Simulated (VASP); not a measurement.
Method: PBE GGA, VASP's PBE PAW potentials (set 64) (plane waves; VASP 6.6.1).

A VASP calculation is set up with these files.

### POSCAR
```
SnS2
1
    3.5496680000     0.0000000000     0.0000000000
   -1.7748340000     3.0741020000     0.0000000000
    0.0000000000     0.0000000000    16.9362990000
Sn S
1 2
Direct
  0.0000000000   0.0000000000   0.5000000000
  0.3333330000   0.6666670000   0.5866870000
  0.6666670000   0.3333330000   0.4133130000
```

**KPOINTS**
```
K-points
0
G
 15 15 1
0 0 0
```

INCAR:
```
SYSTEM = SnS2
PREC = Accurate; ENCUT = 420; LREAL = .FALSE.
LASPH = .TRUE.
EDIFF = 1E-09; NELM = 100; ALGO = Normal
LMAXMIX = 4
ISMEAR = -1; SIGMA = 0.1
GGA = PE
ISIF = 2
LWAVE = .FALSE.; LCHARG = .FALSE.
```

POTCAR, in this order: Sn_d S (PBE.64 set). Program: vasp_std.

The run wrote:

File OUTCAR:
```
 ion  position               nearest neighbor table
   1  0.000  0.000  0.500-   2 2.52   3 2.52   2 2.52   3 2.52   3 2.52   2 2.52
   2  0.333  0.667  0.587-   1 2.52   1 2.52   1 2.52
   3  0.667  0.333  0.413-   1 2.52   1 2.52   1 2.52
  LATTYP: Found a hexagonal cell.
 ALAT       =     3.5496680000
 C/A-ratio  =     4.7712346619
 Subroutine PRICEL returns:
 Original cell was already a primitive cell.
 Subroutine GETGRP returns: Found 12 space group operations
The static configuration has the point symmetry D_3d.
The dynamic configuration has the point symmetry D_3d.
 Subroutine INISYM returns: Found 12 space group operations
 Subroutine IBZKPT returns following result:
 Found     27 irreducible k-points:

 Following reciprocal coordinates:
            Coordinates               Weight
  0.000000  0.000000  0.000000      1.000000
  0.066667  0.000000  0.000000      6.000000
  0.133333  0.000000  0.000000      6.000000
  0.200000  0.000000  0.000000      6.000000
  0.266667  0.000000  0.000000      6.000000
  0.333333  0.000000  0.000000      6.000000
  0.400000 -0.000000  0.000000      6.000000
...
```

**OSZICAR**
```
       N       E                     dE             d eps       ncg     rms          rms(c)
DAV:   1     0.190116699571E+03    0.19012E+03   -0.10958E+04  1014   0.117E+03
DAV:   2     0.705421471865E+01   -0.18306E+03   -0.18069E+03  1173   0.274E+02
DAV:   3    -0.130620516550E+02   -0.20116E+02   -0.20024E+02  1208   0.109E+02
DAV:   4    -0.135675417455E+02   -0.50549E+00   -0.50526E+00  1333   0.199E+01
DAV:   5    -0.135818279486E+02   -0.14286E-01   -0.14286E-01  1458   0.295E+00    0.960E+00
DAV:   6    -0.130908552325E+02    0.49097E+00   -0.11587E+00  1411   0.128E+01    0.682E+00
DAV:   7    -0.130678920290E+02    0.22963E-01   -0.58280E-01  1254   0.573E+00    0.933E-01
DAV:   8    -0.130505637967E+02    0.17328E-01   -0.10461E-01  1313   0.354E+00    0.748E-01
DAV:   9    -0.130509268956E+02   -0.36310E-03   -0.52553E-03  1260   0.529E-01    0.212E-01
DAV:  10    -0.130508924761E+02    0.34420E-04   -0.73178E-04  1467   0.330E-01    0.127E-01
DAV:  11    -0.130509138914E+02   -0.21415E-04   -0.17326E-04  1243   0.925E-02    0.425E-02
DAV:  12    -0.130509304373E+02   -0.16546E-04   -0.13669E-05  1443   0.315E-02    0.209E-02
DAV:  13    -0.130509828511E+02   -0.52414E-04   -0.22906E-05  1144   0.373E-02    0.143E-02
DAV:  14    -0.130510089234E+02   -0.26072E-04   -0.43020E-06  1275   0.141E-02    0.922E-03
DAV:  15    -0.130510557469E+02   -0.46823E-04   -0.16073E-05  1203   0.224E-02    0.104E-02
DAV:  16    -0.130510577997E+02   -0.20528E-05   -0.63385E-07  1322   0.114E-02    0.614E-03
DAV:  17    -0.130510845687E+02   -0.26769E-04   -0.16303E-06  1113   0.773E-03    0.562E-03
DAV:  18    -0.130510893818E+02   -0.48131E-05   -0.18045E-07  1291   0.371E-03    0.326E-03
DAV:  19    -0.130510944364E+02   -0.50546E-05   -0.16621E-07  1093   0.177E-03    0.140E-03
DAV:  20    -0.130510957739E+02   -0.13376E-05   -0.38699E-08  1210   0.706E-04    0.568E-04
DAV:  21    -0.130510959979E+02   -0.22397E-06   -0.56400E-09  1011   0.297E-04    0.132E-04
DAV:  22    -0.130510960388E+02   -0.40852E-07   -0.69183E-10  1018   0.115E-04    0.839E-05
DAV:  23    -0.130510960597E+02   -0.20977E-07   -0.20265E-10   986   0.619E-05    0.255E-05
DAV:  24    -0.130510960650E+02   -0.52328E-08   -0.47216E-11   972   0.342E-05    0.944E-06
DAV:  25    -0.130510960657E+02   -0.71350E-09   -0.58321E-12   924   0.188E-05
   1 F= -.13051096E+02 E0= -.13051067E+02  d E =-.573942E-04
```

OUTCAR:
```
------------------------ aborting loop because EDIFF is reached ----------------------------------------
  FORCE on cell =-STRESS in cart. coord.  units (eV):
  Direction    XX          YY          ZZ          XY          YZ          ZX
  --------------------------------------------------------------------------------------
  Total        3.8896024      3.8896007      2.2325125     -0.0000000     -0.0000000      0.0000000
  in kB       33.7202873     33.7202728     19.3544109     -0.0000000     -0.0000000      0.0000000
  external PRESSURE =      28.9316570 kB  Pullay stress =       0.0000000 kB
  volume of cell :      184.81
      direct lattice vectors                 reciprocal lattice vectors
     3.549668000  0.000000000  0.000000000     0.281716487  0.162649125  0.000000000
    -1.774834000  3.074102000  0.000000000     0.000000000  0.325298250  0.000000000
     0.000000000  0.000000000 16.936299000     0.000000000  0.000000000  0.059044777
  FREE ENERGIE OF THE ION-ELECTRON SYSTEM (eV)
  ---------------------------------------------------
  free  energy   TOTEN  =       -13.0510960657 eV

  energy  without entropy=      -13.0510386714  energy(sigma->0) =      -13.05106737
```
(Selected blocks of OUTCAR.)

The cell holds a wide vacuum, so values per volume refer to the whole cell.

The cell is a sheet with vacuum, built from a generated structure.
